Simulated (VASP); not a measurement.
Input:

```
Mo
1.0
   -1.57639     1.57639     1.57639
    1.57639    -1.57639     1.57639
    1.57639     1.57639    -1.57639
Mo
1
Cartesian
  0.00000   0.00000   0.00000
```

The numbers are results of r2SCAN meta-GGA, VASP's PBE PAW potentials (set 64) (plane waves; VASP), not measurements. Numerical set-up: 480 eV cut-off, 20×20×20 Γ-centred mesh, first-order Methfessel-Paxton smearing of 0.10 eV, potentials Mo_sv.

Each row applies one change to this cell, which was relaxed at other settings and keeps the small stress of the first row; at a fixed cut-off the stress holds a Pulay part, so it need not integrate to ΔE exactly. Stress is in GPa, positive when the cell is compressed.

```
change                      ΔE (meV/atom)     σxx     σyy     σzz  largest shear component, with its sign (GPa)  largest force (eV/Å)
--------------------------  -------------  ------  ------  ------  --------------------------------------------  --------------------
none                                  0.0    0.59    0.59    0.59                                          0.00                 0.000
isotropic strain of +0.5 %            2.0   -3.46   -3.46   -3.46                                          0.00                 0.000
isotropic strain of -0.5 %            4.1    4.92    4.92    4.92                                          0.00                 0.000
isotropic strain of +1.0 %            9.9   -7.23   -7.23   -7.23                                          0.00                 0.000
isotropic strain of -1.0 %              …       …       …       …                                             …                     …
isotropic strain of +1.5 %           23.4  -10.73  -10.73  -10.73                                          0.00                 0.000
isotropic strain of -1.5 %           31.9   14.43   14.43   14.43                                          0.00                 0.000
isotropic strain of +2.0 %           42.1  -13.98  -13.98  -13.98                                          0.00                 0.000
isotropic strain of -2.0 %           56.1   19.63   19.63   19.63                                          0.00                 0.000
isotropic strain of +2.5 %              …       …       …       …                                             …                     …
isotropic strain of -2.5 %           87.6   25.16   25.16   25.16                                          0.00                 0.000
isotropic strain of +3.0 %           94.3  -19.77  -19.77  -19.77                                          0.00                 0.000
isotropic strain of -3.0 %          126.6   31.08   31.08   31.08                                          0.00                 0.000
```

Problem. Fill in the missing entries.

Solution. 
- isotropic strain of -1.0 %, ΔE (meV/atom): 14.7
- isotropic strain of -1.0 %, σxx: 9.53
- isotropic strain of -1.0 %, σyy: 9.53
- isotropic strain of -1.0 %, σzz: 9.53
- isotropic strain of -1.0 %, largest shear component, with its sign (GPa): 0.00
- isotropic strain of -1.0 %, largest force (eV/Å): 0.000
- isotropic strain of +2.5 %, ΔE (meV/atom): 65.8
- isotropic strain of +2.5 %, σxx: -16.99
- isotropic strain of +2.5 %, σyy: -16.99
- isotropic strain of +2.5 %, σzz: -16.99
- isotropic strain of +2.5 %, largest shear component, with its sign (GPa): 0.00
- isotropic strain of +2.5 %, largest force (eV/Å): 0.000

Failed runs are left out, and for metals the shear rows, which the mesh's noise covers.

The compound is Mo in the bcc structure.
